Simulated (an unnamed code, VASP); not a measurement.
**Si2MoAs4 (MoSi2As4 monolayer) in two plane-wave programs**

One calculation is typed for both programs; each brings its own data sets. How far apart do they land? The cell is taken from a series of runs on this material, whose earlier steps may have relaxed, scaled, displaced or heated it; both programs get it as it stands.

Program: the unnamed code. Level of theory: plane waves, with VASP 6.6.1 beside it; PBE with D3(BJ). Results are calculated unless marked as measured.

### 1. The starting structure

The cell holds 7 atoms: 4 As, 2 Si and 1 Mo. Its edges and angles: a = 3.559 Å, b = 3.559 Å, c = 27.946 Å, α = 90.0°, β = 90.0°, γ = 120.0°. Vacuum lies along c.

### 2. The unnamed code: single point, PBE with D3(BJ)

The unnamed code runs on its PAW soft_1 files.

With cell and atoms fixed, the geometry can't cause a difference; cores, projectors, grids and the points listed under the comparison can.

The input, input.yaml:

```yaml
crystal:
  lattice:
    - [3.5593460115, 0.0, 0.0]
    - [-1.7796730058, 3.0824840669, 0.0]
    - [0.0, 0.0, 27.9455490763]
  atoms:
    - { symbol: As, position: [0.0, 0.0, 0.3220548637] }
    - { symbol: Si, position: [0.3333333333, 0.6666666667, 0.3625038742] }
    - { symbol: As, position: [0.3333333333, 0.6666666667, 0.4462999012] }
    - { symbol: Mo, position: [0.0, 0.0, 0.5] }
    - { symbol: As, position: [0.3333333333, 0.6666666667, 0.5537000988] }
    - { symbol: Si, position: [0.3333333333, 0.6666666667, 0.6374961258] }
    - { symbol: As, position: [0.0, 0.0, 0.6779451363] }
kpoints:
  mp_grid: { grid: [18, 18, 1] }
  band_path:
    path: [[0, 0, 0], [0.5, 0, 0], [0.33333333, 0.33333333, 0], [0, 0, 0]]
    npoints: 16
hamiltonian:
  xc: pbe
  dispersion: d3bj
  pseudopotentials: { kind: paw, paw: { folder: soft_1 } }
scf:
  occupations: { method: fermi_dirac, width: 0.02585 }
  convergence: { dr2_threshold: 1.0e-10 }
efield:
  axis: 3
  dipole_correction: true
  ramp_position: 0.97
  ramp_width: 0.06
  amplitude: 0
output:
  dos: { projected: true, e_range: [-6, 5] }
  write_potential: true
  write_density: true
  volumetric_format: npy
  elf: true
```

Run with:

```bash
dft run input.yaml --threads 4 --pin off --max-ram 6144MiB --backend cpu --events-out ev --progress --plain --runs-dir out
```

Numbers of over 12 decimals in the logs are rounded to 6 here.

Log:

```text
Engine: dft, aarch64-unknown-linux-gnu
Pseudopotentials: kind: paw
Pseudopotential: As, paw, valence charge 15, recommended cutoff 420 eV (normal), soft_1/As.paw
Pseudopotential: Si, paw, valence charge 4, recommended cutoff 420 eV (normal), soft_1/Si.paw
Pseudopotential: Mo, paw, valence charge 14, recommended cutoff 420 eV (normal), soft_1/Mo.paw
Functional definition: PBE
  parameter kappa = 0.804
  parameter beta = 0.066725
  exchange = pbe_x(kappa = kappa, mu = beta*pi^2/3)
  correlation = pbe_c(beta = beta)
Crystal: 7 atoms, lattice volume = 306.608 Å³
Basis set: ecut = 420 eV, 5919 PW (Γ)
Bands: 50, of which v1, the nominal top of the filled ones, is band 41 counted from 1 (40 counted from 0)
Symmetry: 6 space group operations
k-points: 37 of 324 (time reversal used)
Non-local potential: As, projectors of the file, l = 0: 2, l = 1: 2, l = 2: 3, l = 3: 1
Non-local potential: Si, projectors of the file, l = 0: 2, l = 1: 2, l = 2: 1
Non-local potential: Mo, projectors of the file, l = 0: 3, l = 1: 2, l = 2: 2, l = 3: 1
PAW form: soft (Blöchl's): semilocal exchange-correlation on the pseudo side does not see the compensation charge
PAW one-centre angular grid: As, 590 points (default); XC on 64 Gauss nodes
PAW one-centre angular grid: Si, 110 points (default); XC on 64 Gauss nodes
PAW one-centre angular grid: Mo, 590 points (default); XC on 64 Gauss nodes
Initial density: superposition of atomic densities (neutral atoms: chi_scale 0, normalization atom)
Initial wavefunctions: pseudopotential atomic-orbital guess
Functional: x = pbe(κ = 0.804, μ = 0.219515), c = pbe(β = 0.066725)
SCF iter   1: F=—  HF=-25656.768094 eV  |F-HF|=—  |Δ(HF+E_count)|=         —  Δρ=3.64e-2  dr2=5.29e0  ethr=3.10e-3  p=-0.000 e·Å  D=-1.49e-15 V/Å  ΔV_dip=0.00 eV  dr2_dipole=4.99e-7  V_vac-E_F(+/−)=5.57/5.57 eV  ⟨swp⟩=9.6  Hψ=8350  notcnv=0
efield: sawtooth ramp at fractional position 0.9700 (set: `efield.ramp_position`, or a place that a band, a saddle search or an elastic batch's reference lends), width 0.0600; the density the first Hamiltonian is built on has a dipole p = -0.000 e·Å; the dipole correction subtracts the counter field D = -1.49e-15 V/Å, which shifts the + side's vacuum level by +0.00 eV against the − side's; the planar-averaged density in the ramp window peaks in size at 7.0e-7 e/Å³
preconditioner: auto → Resta (q_TF=auto, 2.190 Å⁻¹)  ε∞=3.1  [insulator: Δε(μ)=0.829 eV  Ē_g=8.450 eV  σ=0.026 eV  W_gap=1.00  n_scr=60 (ndim 8)  ℏωp=12.4 eV  f_vac=0.517  D(μ)=0.00/eV (n_scr^D=0)  ε∞_Penn≈3.1  vacuum switching on, ρ_ref=5.2e-3 e/Å³]
SCF iter   2: F=—  HF=-25656.048320 eV  |F-HF|=—  |Δ(HF+E_count)|=   7.20e-1  Δρ=2.04e-2  dr2=3.70e0  ethr=3.10e-3  p=0.000 e·Å  D=1.24e-4 V/Å  ΔV_dip=-0.00 eV  dr2_dipole=2.26e-6  V_vac-E_F(+/−)=5.97/5.97 eV  ⟨swp⟩=3.0  Hψ=4099  notcnv=0  defer=115
SCF iter   3: F=—  HF=-25655.730093 eV  |F-HF|=—  |Δ(HF+E_count)|=   3.18e-1  Δρ=1.37e-2  dr2=1.08e0  ethr=3.10e-3  p=-0.000 e·Å  D=-5.10e-5 V/Å  ΔV_dip=0.00 eV  dr2_dipole=5.80e-7  V_vac-E_F(+/−)=4.55/4.55 eV  ⟨swp⟩=3.0  Hψ=2757  notcnv=0  defer=116
SCF iter   4: F=—  HF=-25655.633219 eV  |F-HF|=—  |Δ(HF+E_count)|=   9.69e-2  Δρ=6.75e-3  dr2=2.37e-1  ethr=1.32e-3  p=0.000 e·Å  D=7.80e-6 V/Å  ΔV_dip=-0.00 eV  dr2_dipole=3.08e-8  V_vac-E_F(+/−)=5.01/5.01 eV  ⟨swp⟩=2.7  Hψ=2394  notcnv=0  defer=119
SCF iter   5: F=—  HF=-25655.594214 eV  |F-HF|=—  |Δ(HF+E_count)|=   3.90e-2  Δρ=1.77e-3  dr2=1.16e-2  ethr=2.89e-4  p=-0.000 e·Å  D=-2.77e-5 V/Å  ΔV_dip=0.00 eV  dr2_dipole=1.66e-7  V_vac-E_F(+/−)=4.69/4.69 eV  ⟨swp⟩=2.9  Hψ=2431  notcnv=0  defer=122
SCF iter   6: F=—  HF=-25655.594141 eV  |F-HF|=—  |Δ(HF+E_count)|=   7.30e-5  Δρ=5.38e-4  dr2=1.39e-3  ethr=1.41e-5  p=0.000 e·Å  D=7.36e-5 V/Å  ΔV_dip=-0.00 eV  dr2_dipole=1.11e-6  V_vac-E_F(+/−)=4.60/4.60 eV  ⟨swp⟩=2.0  Hψ=2562  notcnv=0  defer=122
SCF iter   7: F=—  HF=-25655.594746 eV  |F-HF|=—  |Δ(HF+E_count)|=   6.05e-4  Δρ=1.49e-4  dr2=1.50e-4  ethr=1.69e-6  p=-0.001 e·Å  D=-3.11e-4 V/Å  ΔV_dip=0.01 eV  dr2_dipole=2.01e-5  V_vac-E_F(+/−)=4.56/4.55 eV  ⟨swp⟩=2.8  Hψ=3004  notcnv=0  defer=122
SCF iter   8: F=—  HF=-25655.594815 eV  |F-HF|=—  |Δ(HF+E_count)|=   6.91e-5  Δρ=7.20e-5  dr2=1.91e-4  ethr=1.83e-7  p=0.001 e·Å  D=6.72e-4 V/Å  ΔV_dip=-0.02 eV  dr2_dipole=9.51e-5  V_vac-E_F(+/−)=4.53/4.55 eV  ⟨swp⟩=2.0  Hψ=3171  notcnv=0  defer=122
SCF iter   9: F=—  HF=-25655.594803 eV  |F-HF|=—  |Δ(HF+E_count)|=   1.21e-5  Δρ=4.30e-5  dr2=1.68e-5  ethr=1.83e-7  p=-0.000 e·Å  D=-1.49e-4 V/Å  ΔV_dip=0.00 eV  dr2_dipole=4.87e-6  V_vac-E_F(+/−)=4.54/4.54 eV  ⟨swp⟩=2.0  Hψ=1960  notcnv=0  defer=122
SCF iter  10: F=—  HF=-25655.594804 eV  |F-HF|=—  |Δ(HF+E_count)|=   1.11e-6  Δρ=1.23e-5  dr2=5.53e-7  ethr=2.05e-8  p=-0.000 e·Å  D=-1.61e-5 V/Å  ΔV_dip=0.00 eV  dr2_dipole=4.28e-8  V_vac-E_F(+/−)=4.54/4.54 eV  ⟨swp⟩=2.0  Hψ=2163  notcnv=0  defer=122
SCF iter  11: F=—  HF=-25655.594901 eV  |F-HF|=—  |Δ(HF+E_count)|=   9.68e-5  Δρ=3.61e-6  dr2=6.72e-8  ethr=6.74e-10  p=-0.000 e·Å  D=-9.18e-6 V/Å  ΔV_dip=0.00 eV  dr2_dipole=1.18e-8  V_vac-E_F(+/−)=4.54/4.54 eV  ⟨swp⟩=2.0  Hψ=2471  notcnv=0  defer=122
SCF iter  12: F=—  HF=-25655.594901 eV  |F-HF|=—  |Δ(HF+E_count)|=   4.97e-8  Δρ=1.65e-6  dr2=5.85e-8  ethr=8.19e-11  p=0.000 e·Å  D=5.72e-6 V/Å  ΔV_dip=-0.00 eV  dr2_dipole=1.79e-9  V_vac-E_F(+/−)=4.54/4.54 eV  ⟨swp⟩=2.6  Hψ=3159  notcnv=0  defer=122
SCF iter  13: F=—  HF=-25655.594901 eV  |F-HF|=—  |Δ(HF+E_count)|=   4.39e-9  Δρ=6.28e-7  dr2=9.52e-9  ethr=7.14e-11  p=-0.000 e·Å  D=-1.93e-7 V/Å  ΔV_dip=0.00 eV  dr2_dipole=9.53e-12  V_vac-E_F(+/−)=4.54/4.54 eV  ⟨swp⟩=2.0  Hψ=2127  notcnv=0  defer=122
SCF iter  14: F=—  HF=-25655.594901 eV  |F-HF|=—  |Δ(HF+E_count)|=  1.82e-10  Δρ=3.49e-7  dr2=1.52e-9  ethr=1.16e-11  p=-0.000 e·Å  D=-5.64e-7 V/Å  ΔV_dip=0.00 eV  dr2_dipole=5.67e-12  V_vac-E_F(+/−)=4.54/4.54 eV  ⟨swp⟩=2.1  Hψ=2028  notcnv=0  defer=122
SCF iter  15: F=—  HF=-25655.594901 eV  |F-HF|=—  |Δ(HF+E_count)|=  1.24e-10  Δρ=1.68e-7  dr2=2.01e-10  ethr=1.86e-12  p=0.000 e·Å  D=2.09e-7 V/Å  ΔV_dip=-0.00 eV  dr2_dipole=3.68e-12  V_vac-E_F(+/−)=4.54/4.54 eV  ⟨swp⟩=2.1  Hψ=2154  notcnv=0  defer=122
SCF iter  16: F=-25655.594901 eV  HF=-25655.594901 eV  |F-HF|=2.26e-10  |Δ(HF+E_count)|=  2.18e-11  Δρ=7.34e-8  dr2=3.01e-11  ethr=1.00e-12  p=-0.000 e·Å  D=-1.70e-8 V/Å  ΔV_dip=0.00 eV  dr2_dipole=6.44e-14  V_vac-E_F(+/−)=4.54/4.54 eV  ⟨swp⟩=12.2  Hψ=6373  notcnv=0
SCF 1 converged in 16 iterations: F = -25655.594901 eV  dr2 = 3.01e-11
  greatest PAW one-centre occupation: 0.999 electrons in one spin orbital (limit 2), on the As atom at site 4 (counted from 0), in its partial waves of l = 2
NSCF: frozen V_eff on 49 k-points
efield: sawtooth ramp at fractional position 0.9700 (kept from the solve that this one continues, or follows in the run), width 0.0600; the density the first Hamiltonian is built on has a dipole p = -0.000 e·Å; the dipole correction subtracts the counter field D = -1.70e-8 V/Å, which shifts the + side's vacuum level by +0.00 eV against the − side's; the planar-averaged density in the ramp window peaks in size at 6.8e-7 e/Å³
WARN: The output density's exchange-correlation potential varies sharply where the density is thin. Do not read a vacuum level from v_tot or v_xc, or from such a field of the output density. On a cell that repeats whose density bears no net charge and no dipole along the vacuum's axis use v_es (v_loc + v_h of the components); under efield.dipole_correction with no amplitude use v_es + v_field, which holds any externa [...]
SCF converged after 16 iterations
Free energy (F): -25655.594901 eV
Harris-Foulkes:  -25655.594901 eV  (|F-HF|=2.26e-10)
Internal energy: -25655.594901 eV  (E = F + TS)
E sigma→0 (E₀):  -25655.594901 eV
Fermi energy:    2.219611 eV
Dipole field:    D = 0.000000 V/Å  (p = 0.000000 e·Å, saw-weighted, corrected)
Work function:   Φ+ = 4.5389 eV   Φ− = 4.5389 eV
Levels:          The Fermi level and band energies are counted from a zero that moves with the ramp; work functions are not
--- Per-component energies (eV) ---
  E_band       = -1758.562522
  E_kinetic    = 895.805922
  E_local      = -97153.940643  (includes V_loc(G=0)·N_el)
  E_nonlocal   = -1377.078728
  E_hartree    = 48550.705145
  E_xc         = -571.586745
  E_vxc        = -611.330476  (∫ρ·V_xc dr)
  E_paw        = -12289.669265  (= ΣΔE_a)
  E_vpaw       = -613.428519  (= ΣTr[D̂ρ^β])
  E_aug_tail   = 0.000088  (compensation charges beyond the density's cutoff)
  E_efield     = 0.000000  (sawtooth field / dipole correction)
  E_vefield    = 0.000000  (∫n·V_field dr)
  E_ewald      = 36292.723083
  E_disp       = -2.553760  (pairwise vdW)
  E_smearing   = -0.000000  (= −TS)
  E_closure    = 0.000000  (closes the sum)
  Σ components = -25655.594901   (vs F -25655.594901, Δ=0.00e0)
--- Band table (eV; the first three rows and the last of 37) ---
  k-point 0: bands = [... 37 lower, 1.4293, 1.4809, 1.4809, 1.6227, 4.6620, 4.6620, 4.7697, 4.7893, ... 5 higher]
  k-point 1: bands = [... 37 lower, 1.1990, 1.3324, 1.3901, 1.6455, 4.4881, 4.6486, 4.7408, 4.9305, ... 5 higher]
  k-point 2: bands = [... 37 lower, 1.0425, 1.0861, 1.1598, 1.6003, 4.1432, 4.2356, 4.9087, 4.9315, ... 5 higher]
  k-point 36: bands = [... 37 lower, -0.8245, 0.2332, 0.9590, 1.8032, 2.6462, 2.9798, 3.3968, 3.9552, ... 5 higher]
```

It took 27 s on 4 threads of Arm Neoverse V2, shared host; peak memory 1 GiB.

Reading the cycles: dr2 is the Hartree energy of the density residual (eV), the measure of convergence; HF is the Harris–Foulkes estimate of the energy, which meets the free energy F at convergence.

### 3. VASP: single point, PBE with D3(BJ)

The same cell, functional, mesh and smearing now go to VASP, with its own data sets.

Lines of VASP's logs that name or quote its potential files are left out.

The input, INCAR:

```
SYSTEM = Si2MoAs4
PREC = Accurate
ENCUT = 400
EDIFF = 1E-06
NELM = 120
ISMEAR = -1
SIGMA = 0.02585
LREAL = .FALSE.
ALGO = Normal
GGA = PE
IVDW = 12
NBANDS = 28
LASPH = .TRUE.
LORBIT = 11
LWAVE = .FALSE.
LCHARG = .FALSE.
ISIF = 2
LDIPOL = .TRUE.
IDIPOL = 3
DIPOL = 0.5 0.5 0.5
LVHAR = .TRUE.
GGA_COMPAT = .FALSE.
EFERMI = MIDGAP
NELMDL = -8
KPAR = 2
```

The input, POSCAR:

```
Si2MoAs4
1.0
    3.5593460115      0.0000000000      0.0000000000
   -1.7796730058      3.0824840669      0.0000000000
    0.0000000000      0.0000000000     27.9455490763
As Si Mo
4 2 1
Direct
    0.0000000000      0.0000000000      0.3220548637
    0.3333333333      0.6666666667      0.4462999012
    0.3333333333      0.6666666667      0.5537000988
    0.0000000000      0.0000000000      0.6779451363
    0.3333333333      0.6666666667      0.3625038742
    0.3333333333      0.6666666667      0.6374961258
    0.0000000000      0.0000000000      0.5000000000
```

The input, KPOINTS:

```
Automatic mesh
0
Gamma
18 18 1
0 0 0
```

PAW data sets: As, Si and Mo_sv (PBE family, release 64).

Run with:

```bash
mpirun -np 2 vasp_std
```

Log:

```text
[banner, memory and clock lines left out]
running    2 mpi-ranks, on    1 nodes
 distrk:  each k-point on    1 cores,    2 groups
 distr:  one band on    1 cores,    1 groups

 POSCAR found type information on POSCAR AsSiMo
 POSCAR found :  3 types and       7 ions
 LDA part: xc-table for (Slater+PW92), standard interpolation
 POSCAR, INCAR and KPOINTS ok, starting setup
 FFT: planning ... GRIDC
 FFT: planning ... GRID_SOFT
 FFT: planning ... GRID
 WAVECAR not read
 entering main loop
       N       E                     dE             d eps       ncg     rms          rms(c)
DAV:   1     0.196296622506E+03    0.19630E+03   -0.17159E+04  2656   0.968E+02
DAV:   2    -0.248792263051E+02   -0.22118E+03   -0.21614E+03  2652   0.208E+02
DAV:   3    -0.419337427759E+02   -0.17055E+02   -0.16710E+02  2556   0.530E+01
DAV:   4    -0.424620593506E+02   -0.52832E+00   -0.52546E+00  3104   0.956E+00
DAV:   5    -0.424726172996E+02   -0.10558E-01   -0.10552E-01  2844   0.129E+00
DAV:   6    -0.424730173087E+02   -0.40001E-03   -0.39995E-03  3192   0.224E-01
DAV:   7    -0.424730258330E+02   -0.85243E-05   -0.85239E-05  2892   0.289E-02
DAV:   8    -0.424730262363E+02   -0.40331E-06   -0.40321E-06  2552   0.508E-03    0.162E+01
DAV:   9    -0.416958891531E+02    0.77714E+00   -0.77378E+00  2448   0.133E+01    0.532E+00
DAV:  10    -0.415199703062E+02    0.17592E+00   -0.59305E+00  2732   0.121E+01    0.503E+00
DAV:  11    -0.412308293632E+02    0.28914E+00   -0.14103E+00  2692   0.613E+00    0.123E+00
DAV:  12    -0.412258519019E+02    0.49775E-02   -0.13327E-01  2504   0.167E+00    0.563E-01
DAV:  13    -0.412256820323E+02    0.16987E-03   -0.98050E-03  2892   0.495E-01    0.257E-01
DAV:  14    -0.412254958651E+02    0.18617E-03   -0.13642E-03  2456   0.195E-01    0.694E-02
[...]
DAV:  20    -0.412257336853E+02   -0.35623E-04   -0.19486E-06  2092   0.425E-03    0.252E-03
DAV:  21    -0.412257544645E+02   -0.20779E-04   -0.98997E-07  1908   0.312E-03    0.140E-03
DAV:  22    -0.412257620975E+02   -0.76330E-05   -0.19813E-07  1640   0.192E-03    0.109E-03
DAV:  23    -0.412257665943E+02   -0.44968E-05   -0.90879E-07  1744   0.217E-03    0.976E-04
DAV:  24    -0.412257688864E+02   -0.22920E-05   -0.44688E-08  1588   0.664E-04    0.847E-04
DAV:  25    -0.412257719898E+02   -0.31035E-05   -0.86169E-08  1576   0.760E-04    0.255E-04
DAV:  26    -0.412257738584E+02   -0.18686E-05   -0.61456E-08  1572   0.641E-04    0.262E-04
DAV:  27    -0.412257745668E+02   -0.70836E-06   -0.24101E-08  1476   0.319E-04
   1 F= -.43779219E+02 E0= -.43779219E+02  d E =-.146685E-08
```

Hardware: 2 MPI ranks of AMD EPYC 9R45 (Zen 5), shared host.

(Part 1 of 2 ends here.)

[Lines on the potential files, build, host, timing and source positions are cut from VASP's logs without a mark.]

[Logs are printed without paths, hosts, clocks, repeated set-up lines and the standing remarks that a program may print on its own settings, such as how far it seeks lower states.]

[Hosts, paths, dates, database ids (printed as entryN), source tags and the programs' standing remarks are cut or masked in the printed files.]

[VASP runs that did not converge can be left out without a line of their own.]
